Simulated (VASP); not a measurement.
VASP runs on RbCl share one base input (PBE GGA, plane waves, VASP's PBE PAW potentials (set 64)) and change the settings named in each case.

### POSCAR
```
RbCl
1
    4.6527630000     0.0000000000     0.0000000000
   -4.6527630000     4.6527630000     0.0000000000
    0.0000000000     0.0000000000    15.2900000000
Cl Rb
2 2
Direct
  1.0000000000   0.5000000000   0.6075870000
  1.0000000000   1.0000000000   0.3924130000
  0.0000000000   0.0000000000   0.6075870000
  1.0000000000   0.5000000000   0.3924130000
```

**INCAR**
```
PREC  =  Accurate
LWAVE  =  F
NELM  =  100
LCHARG  =  F
ISMEAR  =  0   ! Gaussian
LASPH  =  T
ENCUT  =  300   ! plane-wave cut-off (eV)
LMAXMIX  =  4   ! l cut-off of mixed one-centre charges
EDIFF  =  1E-6
GGA  =  PE
SYSTEM  =  RbCl
SIGMA  =  0.1   ! width (eV)
ALGO  =  Normal   ! blocked Davidson
ISIF  =  2   ! forces and stress, cell fixed
LREAL  =  F
```

KPOINTS:
```
kpoints
0
G
4 3 1
0 0 0
```

POTCAR, in this order: Cl Rb_sv (PBE.64 set). Program: vasp_std.

```json
[
 {"change": "base run", "E (eV/atom)": "-3.2681", "gap on the mesh (eV)": "4.71"},
 {"change": "GGA = PS", "E (eV/atom)": "[?]", "gap on the mesh (eV)": "[?]"},
 {"change": "GGA_COMPAT = .FALSE., LNONCOLLINEAR = .TRUE., LSORBIT = .TRUE., MAGMOM = 0.0 0.0 0.0 0.0 0.0 0.0 0.0 0.0 0.0 0.0 0.0 0.0, program vasp_ncl", "E (eV/atom)": "[?]", "gap on the mesh (eV)": "[?]"},
 {"change": "KPOINTS 5×4×1 Γ-centred mesh", "E (eV/atom)": "-3.2684", "gap on the mesh (eV)": "4.71"}
]
```

Task: What belongs in the gaps?

Result: 
- GGA = PS, E (eV/atom): -3.3680
- GGA = PS, gap on the mesh (eV): 4.73
- GGA_COMPAT = .FALSE., LNONCOLLINEAR = .TRUE., LSORBIT = .TRUE., MAGMOM = 0.0 0.0 0.0 0.0 0.0 0.0 0.0 0.0 0.0 0.0 0.0 0.0, program vasp_ncl, E (eV/atom): -3.2817
- GGA_COMPAT = .FALSE., LNONCOLLINEAR = .TRUE., LSORBIT = .TRUE., MAGMOM = 0.0 0.0 0.0 0.0 0.0 0.0 0.0 0.0 0.0 0.0 0.0 0.0, program vasp_ncl, gap on the mesh (eV): 4.66

Energies of different potentials or functionals have different zeros. At this cut-off the stress carries a Pulay error, which pulls relaxed volumes low. The cell holds a wide vacuum, so values per volume refer to the whole cell.

The cell is a sheet with vacuum, built from a generated structure.
